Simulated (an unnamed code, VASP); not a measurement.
## SnSe2: VASP beside the unnamed code

One calculation is typed for both programs; each brings its own data sets. How far apart do they land? Of the first pair: The structure shown is the start of the unnamed-code relaxation below; VASP solves that cell, so the two are compared at the walk's first step.

Program: the unnamed code. Level of theory: plane waves, with VASP 6.6.1 beside it; PBE. Results are calculated unless marked as measured.

### 1. The starting structure

The cell holds 3 atoms: 1 Sn and 2 Se. Its edges and angles: a = 3.800 Å, b = 3.800 Å, c = 30.460 Å, α = 90.0°, β = 90.0°, γ = 120.0°. Vacuum lies along c. The height across the vacuum is the one that the program set for its solve, not the one typed.

### 2. The unnamed code: relaxation, PBE

The unnamed code runs on its PAW soft_1 files.

The two programs are compared at the cell with which this relaxation starts, whose forces are those of its first step.

Contents of input.yaml:

```yaml
crystal:
  lattice:
    - [3.8, 0.0, 0.0]
    - [-1.9, 3.2909, 0.0]
    - [0.0, 0.0, 20.0]
  atoms:
    - { symbol: Sn, position: [0.333333, 0.666667, 0.5] }
    - { symbol: Se, position: [0.666667, 0.333333, 0.58325] }
    - { symbol: Se, position: [0.666667, 0.333333, 0.41675] }
  periodic: [true, true, false]
kpoints:
  mp_grid: { grid: [6, 6, 1] }
hamiltonian:
  xc: pbe
  pseudopotentials: { kind: paw, paw: { folder: soft_1 } }
scf:
  occupations: { method: gaussian, width: 0.1 }
output:
  forces: true
  stress: true
  eigenvalues: true
relax:
  adjacent_minimum: "off"
  f_tol: 0.05
  max_steps: 80
  cell: { stress_2d_tol: 0.02 }
```

Launch:

```sh
dft run input.yaml --threads 4 --pin off --max-ram 16384MiB --backend cpu --events-out ev --progress --plain --runs-dir out
```

Numbers of over 12 decimals in the logs are rounded to 6 here.

Output:

```text
Warning: crystal.periodic: the lattice vector that does not repeat stood 0.000° off the slab's normal, 20.000 Å along it as the deck builds it. The run solves the slab on a vector along the normal, 30.460 Å long, with every atom where it was (on the deck's vector they left 16.67 Å outside them, and the widest stretch free of ions among them is 1.67 Å). A fractional position that the run reports is one of the run's ce [...]
Warning: the atoms were moved onto the symmetric positions of the space group found under crystal.symmetry.tolerance 1.0e-5 (fractional; no operation is sought that the atoms, as they stand in a round, miss by more than twice it, and no atom is moved by as much as it), and the run uses the moved positions. Before a round's move an operation carried an atom to 5.07e-6 Å from where it should land, the largest such dist [...]
[...]
relax step   3: F+E_penalty+E_count = -16962.67872320 eV  Δ(F+E_penalty+E_count) = -4.584e-2 eV  max|allowed force component| = 1.495e-1 eV/Å  Δτ_max = 0.0814 Å  P = -0.022 N/m  Ω = 378.461 Å³  energy of the carried Pulay correction = +3.276e-5 eV  fix = [c, alpha, beta]  reactions: c -0.000 N/m  (10 SCF iters, accepted)
[...]
relax step   4: F+E_penalty+E_count = -16962.68102571 eV  Δ(F+E_penalty+E_count) = -2.303e-3 eV  max|allowed force component| = 2.503e-2 eV/Å  Δτ_max = 0.0131 Å  P = +0.021 N/m  Ω = 379.029 Å³  energy of the carried Pulay correction = +2.516e-5 eV  fix = [c, alpha, beta]  reactions: c +0.000 N/m  (5 SCF iters, dr2 threshold 3.00e-7 eV, accepted)
[...]
relax step   5: F+E_penalty+E_count = -16962.68109765 eV  Δ(F+E_penalty+E_count) = -7.194e-5 eV  max|allowed force component| = 1.589e-3 eV/Å  Δτ_max = 0.0028 Å  P = +0.011 N/m  Ω = 379.305 Å³  energy of the carried Pulay correction = +2.146e-5 eV  fix = [c, alpha, beta]  reactions: c +0.000 N/m  (6 SCF iters, dr2 threshold 5.96e-10 eV, accepted)
[...]
relax step   6: F+E_penalty+E_count = -16962.68107776 eV  Δ(F+E_penalty+E_count) = +1.990e-5 eV  max|allowed force component| = 1.596e-3 eV/Å  Δτ_max = 0.0000 Å  P = +0.011 N/m  Ω = 379.305 Å³  fix = [c, alpha, beta]  reactions: c +0.000 N/m  stress off target by 1.08e-2 N/m on what of the cell is left free  SCF on the basis re-selected at this cell (its energy is not comparable with the rows above)  (6 SCF iters)
basis re-selected at this cell: Δ(F+E_penalty+E_count) = +1.990e-5 eV, ΔP = -0.000 N/m vs the last step (what re-selecting the basis moved, of the pressure what is left beyond the Pulay correction that the steps carried, after the strain that the cell walked since its last selection, with what the two solves' SCF thresholds leave and, on support functions, any second-order correction that the steps lacked; it is no m [...]
SCF converged after 6 iterations
Free energy (F): -16962.681078 eV
Harris-Foulkes:  -16962.681078 eV  (|F-HF|=3.64e-11)
Internal energy: -16962.673226 eV  (E = F + TS)
E sigma→0 (E₀):  -16962.677152 eV
Entropy (-TS):   -0.007852 eV (-2.617 meV/atom)
Fermi energy:    -5.659305 eV
--- Per-component energies (eV) ---
  E_band       = -1503.554092
  E_kinetic    = 387.896057
  E_local      = -96635.706899  (includes V_loc(G=0)·N_el)
  E_nonlocal   = -563.572439
  E_hartree    = 48134.690466
  E_xc         = -294.262611
  E_vxc        = -258.658186  (∫ρ·V_xc dr)
  E_paw        = -8631.499196  (= ΣΔE_a)
  E_vpaw       = -702.893131  (= ΣTr[D̂ρ^β])
  E_aug_tail   = -0.000446  (compensation charges beyond the density's cutoff)
  E_ewald      = 40639.781841
  E_smearing   = -0.007852  (= −TS)
  E_closure    = 0.000000  (closes the sum)
  Σ components = -16962.681078   (vs F -16962.681078, Δ=0.00e0)
--- Forces (eV/Å), atoms counted from 1 ---
  atom   1  Sn    -0.00000000    -0.00000000     0.00000000
  atom   2  Se    -0.00000000     0.00000000     0.00159609
  atom   3  Se     0.00000000     0.00000000    -0.00159609
  max |Σ_I F_I| component: 1.39e-17 eV/Å
--- 2D stress c σ (N/m, compression-positive) ---
        0.010814       0.000000       0.000000
        0.000000       0.010814       0.000000
        0.000000       0.000000       0.000000
  P = ½ c Tr σ = 0.0108 N/m
--- Band table (eV; the first three rows and the last of 7) ---
  k-point 0: bands = ["-52.7837", "-52.7837", "-52.7837", "-52.7837", "-52.7413", "-52.7413", "-52.7410", "-52.7410", "-52.7279", "-52.7267", "-27.3854", "-27.3854", "-27.3088", "-27.3029", "-27.3029", "-19.3922", "-18.2208", "-12.1705", "-7.4103", "-6.4425", "-6.4425", "-5.6493", "-5.6493", "-5.1404", "-2.1027", "-1.5429", "-1.5429", "-0.5326"]
  k-point 1: bands = ["-52.7837", "-52.7837", "-52.7836", "-52.7836", "-52.7414", "-52.7413", "-52.7411", "-52.7410", "-52.7278", "-52.7266", "-27.3889", "-27.3729", "-27.3140", "-27.3048", "-27.3017", "-19.1415", "-18.0330", "-12.1670", "-8.0993", "-7.4997", "-6.9033", "-6.6885", "-5.8480", "-4.3348", "-2.3292", "-1.0876 (-1.0876°)", "-1.0377", "-0.2087"]
  k-point 2: bands = ["-52.7837", "-52.7837", "-52.7833", "-52.7832", "-52.7415", "-52.7413", "-52.7411", "-52.7411", "-52.7276", "-52.7265", "-27.3973", "-27.3479", "-27.3359", "-27.3088", "-27.2863", "-18.5251", "-17.6091", "-12.5622", "-9.3774", "-8.9444", "-7.6043", "-6.4716", "-6.1982", "-5.0696", "-2.9472", "-1.1996", "-0.7856", "0.4916"]
  k-point 6: bands = ["-52.7834", "-52.7833", "-52.7833", "-52.7833", "-52.7415", "-52.7414", "-52.7412", "-52.7411", "-52.7275", "-52.7263", "-27.3743", "-27.3552", "-27.3415", "-27.3222", "-27.2785", "-17.9212", "-17.2462", "-12.9241", "-10.0416", "-9.2736", "-8.9875", "-7.9541", "-6.0009", "-4.8354", "-3.2538", "0.0122", "0.1215", "2.4305"]
  ° read free of the cell's end (the report's vacuum.weakly_bound_levels)
--- Relaxed structure (5 steps of the walk, 4 accepted, 1 SCFs on fresh bases) ---
  F+E_penalty+E_count = -16962.68107776 eV   max|allowed force component| = 1.596e-3 eV/Å   (the final SCF, on the basis selected at the relaxed cell)
  cell:  # Å, volume = 379.3053 Å³
    - [3.791964, 0.0, 0.0]
    - [-1.895982, 3.283937, 0.0]
    - [0.0, 0.0, 30.46]
  atoms:
    - { symbol: Sn, position: [0.333333, 0.666667, 0.328299] }
    - { symbol: Se, position: [0.666667, 0.333333, 0.385109] }
    - { symbol: Se, position: [0.666667, 0.333333, 0.271490] }
```

Run time: 14 s. Hardware: 4 threads of Arm Neoverse V1, shared host; peak memory 0.67 GiB.

### 3. VASP: single point, PBE, start cell, pair 1

The same cell, functional, mesh and smearing now go to VASP, with its own data sets.

Lines of VASP's logs that name or quote its potential files are left out.

Contents of INCAR:

```
SYSTEM = SnSe2
PREC = Accurate
ENCUT = 400
EDIFF = 1E-06
NELM = 120
ISMEAR = 0
SIGMA = 0.1
LREAL = .FALSE.
ALGO = Normal
GGA = PE
NBANDS = 19
LORBIT = 11
LWAVE = .FALSE.
LCHARG = .FALSE.
ISIF = 2
LDIPOL = .TRUE.
IDIPOL = 3
DIPOL = 0.5 0.5 0.328
LVHAR = .TRUE.
LASPH = .TRUE.
GGA_COMPAT = .FALSE.
NELMDL = -8
KPAR = 2
```

Contents of POSCAR:

```
SnSe2
1.0
    3.8000020000      0.0000000000      0.0000000000
   -1.9000010000      3.2908980000      0.0000000000
    0.0000000000      0.0000000000     30.4600000000
Sn Se
1 2
Direct
    0.3333333333      0.6666666667      0.3282994091
    0.6666666667      0.3333333333      0.3829612607
    0.6666666667      0.3333333333      0.2736375575
```

Contents of KPOINTS:

```
Automatic mesh
0
Gamma
6 6 1
0 0 0
```

The projector-augmented-wave data sets are Sn_d and Se (PBE family, release 64).

Launch:

```sh
mpirun -np 2 vasp_std
```

Output:

```text
[banner, memory and clock lines left out]
running    2 mpi-ranks, on    1 nodes
 distrk:  each k-point on    1 cores,    2 groups
 distr:  one band on    1 cores,    1 groups

 POSCAR found type information on POSCAR SnSe
 POSCAR found :  2 types and       3 ions
 LDA part: xc-table for (Slater+PW92), standard interpolation
 POSCAR, INCAR and KPOINTS ok, starting setup
 FFT: planning ... GRIDC
 FFT: planning ... GRID_SOFT
 FFT: planning ... GRID
 WAVECAR not read
 entering main loop
       N       E                     dE             d eps       ncg     rms          rms(c)
DAV:   1     0.172257658225E+03    0.17226E+03   -0.94756E+03   322   0.847E+02
DAV:   2     0.820261812175E+01   -0.16406E+03   -0.16076E+03   374   0.209E+02
DAV:   3    -0.108989512638E+02   -0.19102E+02   -0.19045E+02   329   0.832E+01
DAV:   4    -0.113937969543E+02   -0.49485E+00   -0.49400E+00   355   0.171E+01
DAV:   5    -0.114044840204E+02   -0.10687E-01   -0.10687E-01   373   0.248E+00
DAV:   6    -0.114047620623E+02   -0.27804E-03   -0.27804E-03   352   0.333E-01
DAV:   7    -0.114047741985E+02   -0.12136E-04   -0.12137E-04   413   0.565E-02
DAV:   8    -0.114047743151E+02   -0.11666E-06   -0.11613E-06   352   0.599E-03    0.479E+00
DAV:   9    -0.110372031732E+02    0.36757E+00   -0.82397E-01   405   0.876E+00    0.312E+00
DAV:  10    -0.110154394406E+02    0.21764E-01   -0.27951E-01   300   0.313E+00    0.630E-01
DAV:  11    -0.110114081856E+02    0.40313E-02   -0.32022E-02   304   0.171E+00    0.318E-01
DAV:  12    -0.110119326471E+02   -0.52446E-03   -0.30545E-03   284   0.373E-01    0.758E-02
DAV:  13    -0.110119717028E+02   -0.39056E-04   -0.16556E-04   372   0.111E-01    0.391E-02
DAV:  14    -0.110120461027E+02   -0.74400E-04   -0.72708E-05   290   0.497E-02    0.991E-03
DAV:  15    -0.110120505407E+02   -0.44380E-05   -0.31189E-06   334   0.112E-02    0.788E-03
DAV:  16    -0.110120653283E+02   -0.14788E-04   -0.30353E-06   303   0.953E-03    0.210E-03
DAV:  17    -0.110120660843E+02   -0.75594E-06   -0.26351E-07   187   0.309E-03
   1 F= -.11012066E+02 E0= -.11010465E+02  d E =-.320129E-02
```

OUTCAR, selected parts (step 3):

```text
ion  position               nearest neighbor table
   1  0.333  0.667  0.328-   3 2.75   2 2.75   3 2.75   2 2.75   3 2.75   2 2.75
   2  0.667  0.333  0.383-   1 2.75   1 2.75   1 2.75
   3  0.667  0.333  0.274-   1 2.75   1 2.75   1 2.75

  LATTYP: Found a hexagonal cell.
 ALAT       =     3.8000020000
 C/A-ratio  =     8.0157852548

 Subroutine GETGRP returns: Found 12 space group operations
 (whereof  6 operations were pure point group operations)

The static configuration has the point symmetry C_3v.
 The point group associated with its full space group is D_3h.

 Found      7 irreducible k-points:

   k-points           NKPTS =      7   k-points in BZ     NKDIM =      7   number of bands    NBANDS=     19

   dimension x,y,z NGX =    28 NGY =   28 NGZ =  200
   dimension x,y,z NGXF=    56 NGYF=   56 NGZF=  400

   ENCUT  =  400.0 eV  29.40 Ry    5.42 a.u.   6.20  6.20 49.67*2*pi/ulx,y,z

   NELECT =      26.0000    total number of electrons

 k-points in reciprocal lattice and weights: Automatic mesh
   0.00000000  0.00000000  0.00000000       0.028
   0.16666667  0.00000000  0.00000000       0.167
   0.33333333  0.00000000  0.00000000       0.167
   0.50000000 -0.00000000  0.00000000       0.083
   0.16666667  0.16666667  0.00000000       0.167
   0.33333333  0.16666667  0.00000000       0.333
   0.33333333  0.33333333  0.00000000       0.056

 dipolmoment           0.000000      0.000000      0.000009 electrons x Angstroem

 average (electrostatic) potential at core
       1-111.0275       2 -61.4432       3 -61.4432

 E-fermi :  -3.6064

 k-point     1 :       0.0000    0.0000    0.0000
  band No.  band energies     occupation
    ...
      9      -5.1748      2.00000
     10      -4.6416      2.00000
     11      -4.6416      2.00000
     12      -3.6936      1.78274
     13      -3.6936      1.78274
     14      -3.2386      0.00000
     15      -0.1256      0.00000
     16       0.3327      0.00000
     17       0.3327      0.00000
     18       1.4788      0.00000
    ...

 k-point     2 :       0.1667    0.0000    0.0000
  band No.  band energies     occupation
    ...
      9      -6.3068      2.00000
     10      -5.4084      2.00000
     11      -5.1180      2.00000
     12      -4.5995      2.00000
     13      -3.8871      1.99993
     14      -2.3311      0.00000
     15      -0.3234      0.00000
     16       0.8950      0.00000
     17       0.9673      0.00000
     18       1.8023      0.00000
    ...

 k-point     3 :       0.3333    0.0000    0.0000
  band No.  band energies     occupation
    ...
      9      -7.4491      2.00000
     10      -6.9891      2.00000
     11      -5.8364      2.00000
     12      -4.2647      2.00000
     13      -4.2290      2.00000
     14      -2.9992      0.00000
     15      -0.8454      0.00000
     16       0.8310      0.00000
     17       1.3719      0.00000
     18       2.5912      0.00000
    ...

  Total        0.2639029      0.2639029      2.6559330      0.0000000      0.0000000      0.0000000
  in kB        1.1100093      1.1100091     11.1711930      0.0000000      0.0000000      0.0000000
  external PRESSURE =       4.4637371 kB  Pullay stress =       0.0000000 kB

  energy-cutoff  :      400.00
  volume of cell :      380.92
      direct lattice vectors                 reciprocal lattice vectors
     3.800002000  0.000000000  0.000000000     0.263157756  0.151934214  0.000000000
    -1.900001000  3.290898000  0.000000000     0.000000000  0.303868427  0.000000000
     0.000000000  0.000000000 30.460000000     0.000000000  0.000000000  0.032829941

 POSITION                                       TOTAL-FORCE (eV/Angst)
 -----------------------------------------------------------------------------------
     -0.00000      2.19393     10.00000         0.000000     -0.000000      0.000000
      1.90000      1.09697     11.66500        -0.000000      0.000000      0.806425
      1.90000      1.09697      8.33500        -0.000000      0.000000     -0.806425
 -----------------------------------------------------------------------------------
    total drift:                                0.000000     -0.000002      0.000108

  FREE ENERGIE OF THE ION-ELECTRON SYSTEM (eV)
  ---------------------------------------------------
  free  energy   TOTEN  =       -11.0120660843 eV

  energy  without entropy=      -11.0088647988  energy(sigma->0) =      -11.01046544

 vacuum level on the upper side and lower side of the slab         2.097         2.097

 total charge
# of ion       s       p       d       tot
------------------------------------------
    1        1.070   0.981  10.074  12.125
    2        1.487   2.296   0.025   3.809
    3        1.487   2.296   0.025   3.809
--------------------------------------------------
tot          4.044   5.573  10.125  19.742

[... 3 further parts left out ...]
```

The run ends at a pressure of 0.45 GPa, with forces up to 0.81 eV/Å.

### 4. Comparison

Known differences besides the potentials themselves: the unnamed code cuts the interaction across the vacuum, VASP repeats the sheet with a dipole correction (LDIPOL); the data sets hold 46 valence electrons in the unnamed code (on its PAW soft_1 files) and 26 in VASP; the unnamed code takes its cutoff from its data sets, VASP runs at 400 eV. Total energies have different zeros and are not compared.

Forces (eV/Å; atoms numbered as in POSCAR):

```tsv
atom	unnamed code x, y, z	VASP x, y, z
Sn1	0.000, 0.000, 0.000	0.000, 0.000, 0.000
Se2	0.000, 0.000, 0.788	0.000, 0.000, 0.806
Se3	0.000, 0.000, -0.788	0.000, 0.000, -0.806
```

The forces differ by 8.9 meV/Å r.m.s., which is 2.3 % of the r.m.s. force of 0.380 eV/Å (both taken over all components). Where the cell holds vacuum, a pressure given here is an average over it and none of the material.

### 5. The unnamed code: relaxation, PBE

This run makes the geometry at which the two programs are then compared.

The structure compared here is the end of the unnamed-code relaxation.

This is the run of step 2 again, met here at its other cell.

### 6. VASP: single point, PBE, relaxed cell, pair 2

The same cell, functional, mesh and smearing now go to VASP, with its own data sets.

INCAR is that of step 3.

Contents of POSCAR:

```
SnSe2
1.0
    3.7919640749      0.0000000000      0.0000000000
   -1.8959820374      3.2839372191      0.0000000000
    0.0000000000      0.0000000000     30.4600000000
Sn Se
1 2
Direct
    0.3333333333      0.6666666667      0.3282994091
    0.6666666667      0.3333333333      0.3851090976
    0.6666666667      0.3333333333      0.2714897205
```

KPOINTS is that of step 3.

Launch:

```sh
mpirun -np 2 vasp_std
```

Output:

```text
[... set-up lines as in an earlier step ...]
 entering main loop
       N       E                     dE             d eps       ncg     rms          rms(c)
DAV:   1     0.162484317199E+03    0.16248E+03   -0.93040E+03   322   0.830E+02
DAV:   2     0.732172795222E+01   -0.15516E+03   -0.15270E+03   350   0.207E+02
DAV:   3    -0.110116774861E+02   -0.18333E+02   -0.18287E+02   339   0.824E+01
DAV:   4    -0.114191989317E+02   -0.40752E+00   -0.40661E+00   334   0.155E+01
[...]
DAV:  19    -0.110622366055E+02   -0.32157E-05   -0.12728E-07   288   0.232E-03    0.115E-03
DAV:  20    -0.110622415228E+02   -0.49173E-05   -0.17727E-07   246   0.163E-03    0.628E-04
DAV:  21    -0.110622423951E+02   -0.87232E-06   -0.91543E-09   243   0.557E-04
   1 F= -.11062242E+02 E0= -.11058308E+02  d E =-.786903E-02
```

Parts of OUTCAR (step 6):

```text
  Total        0.0105357      0.0105357      0.0289676      0.0000000      0.0000000     -0.0000000
  in kB        0.0445024      0.0445024      0.1223586      0.0000000      0.0000000     -0.0000000
  external PRESSURE =       0.0704544 kB  Pullay stress =       0.0000000 kB

 POSITION                                       TOTAL-FORCE (eV/Angst)
 -----------------------------------------------------------------------------------
     -0.00000      2.18929     10.00000         0.000000      0.000000     -0.000000
      1.89598      1.09465     11.73042        -0.000000     -0.000000      0.016974
      1.89598      1.09465      8.26958        -0.000000     -0.000000     -0.016974
 -----------------------------------------------------------------------------------
    total drift:                                0.000000     -0.000000      0.000019

  FREE ENERGIE OF THE ION-ELECTRON SYSTEM (eV)
  ---------------------------------------------------
  free  energy   TOTEN  =       -11.0622423951 eV

  energy  without entropy=      -11.0543733688  energy(sigma->0) =      -11.05830788

[... 1 part as in an earlier step ...]

[... 2 further parts left out ...]
[key lines of the parts left out:]
E-fermi :  -3.5728
```

The run ends at a pressure of 0.01 GPa, with forces up to 0.017 eV/Å.

(Continued in part 2 of 2.)

[Lines on the potential files, build, host, timing and source positions are cut from VASP's logs without a mark.]

[Logs are printed without paths, hosts, clocks, repeated set-up lines and the standing remarks that a program may print on its own settings, such as how far it seeks lower states.]

[Hosts, paths, dates, database ids (printed as entryN), source tags and the programs' standing remarks are cut or masked in the printed files.]

[VASP runs that did not converge can be left out without a line of their own.]
